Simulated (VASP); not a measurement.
# AlH₃: screened Coulomb integrals of an active space by constrained RPA

AlH₃, molecule in box, 4 atoms in the cell.

| Functional | Screened Coulomb integral, mean over all pairs of target states (eV) | Bare Coulomb integral, mean over all pairs (eV) | Time (s) |
|---|---|---|---|
| LDA | 7.12 | 8.73 | 160 |
| PBE | 7.15 | 8.72 | 162 |
| r2SCAN | 7.34 | 8.78 | 616 |
| PBE0 | 7.44 | 8.66 | 164 |
| HSE06 | 7.30 | 8.67 | 189 |

Limits: states of equal energy are mixed arbitrarily, so only means over all pairs are fixed, not single integrals; the molecule sits in a small periodic box, and no larger one was tried.

## Input of the first row

INCAR.step1:
```
ENCUT = 420 ; PREC = Accurate
ISMEAR = -1 ; SIGMA = 0.02
LASPH = True ; EDIFF = 1E-7
GGA = CA ; ALGO = Normal
NELM = 150 ; LWAVE = True
LCHARG = False
```

INCAR.step2, as INCAR.step1 but for:
```
- ALGO = Normal
- NELM = 150
+ ALGO = Exact
+ NELM = 1
+ NBANDS = 123
+ LOPTICS = True
```

INCAR.step3:
```
ENCUT = 420 ; PREC = Accurate
ISMEAR = -1 ; SIGMA = 0.02
LASPH = True ; GGA = CA
ALGO = CRPA ; NBANDS = 124
ENCUTGW = 90 ; PRECFOCK = Fast
LOCALIZED_BASIS = BLOCH ; LWAVE = False
LCHARG = False ; NCRPA_BANDS = 2 3 4
NTARGET_STATES = 2 3 4
```

KPOINTS:
```
k-points
0
Gamma
  1 1 1
```

POSCAR:
```
AlH3
1.0
    7.0900000000      0.0000000000      0.0000000000
    0.0000000000      6.5000000000      0.0000000000
    0.0000000000      0.0000000000      7.6900000000
Al H
1 3
Direct
    0.5436389300      0.5101153800      0.5071586400
    0.6310155200      0.6156077000      0.6747399200
    0.3525952100      0.3843923000      0.5214889500
    0.6474047900      0.5301923100      0.3252600800
```

Commands (each step's output is kept before the next begins):
```
cat potpaw_LDA.64/Al_GW/POTCAR potpaw_LDA.64/H_GW/POTCAR > POTCAR
cp INCAR.step1 INCAR
mpirun -np 4 vasp_std > vasp.out
cp INCAR.step2 INCAR
mpirun -np 4 vasp_std > vasp.out
cp INCAR.step3 INCAR
mpirun -np 4 vasp_std > vasp.out
```

Changes of the last row against the first:
```
(all steps)
- GGA = CA
+ GGA = PE
+ LHFCALC = True
+ HFSCREEN = 0.2
- cat potpaw_LDA.64/Al_GW/POTCAR potpaw_LDA.64/H_GW/POTCAR > POTCAR
+ cat potpaw_PBE.64/Al_GW/POTCAR potpaw_PBE.64/H_GW/POTCAR > POTCAR
```

VASP 6.6.1 took 160 s on 4 cores (Intel Xeon Platinum 8124M @ 3.00GHz (Skylake/Cascade Lake)), a shared host.
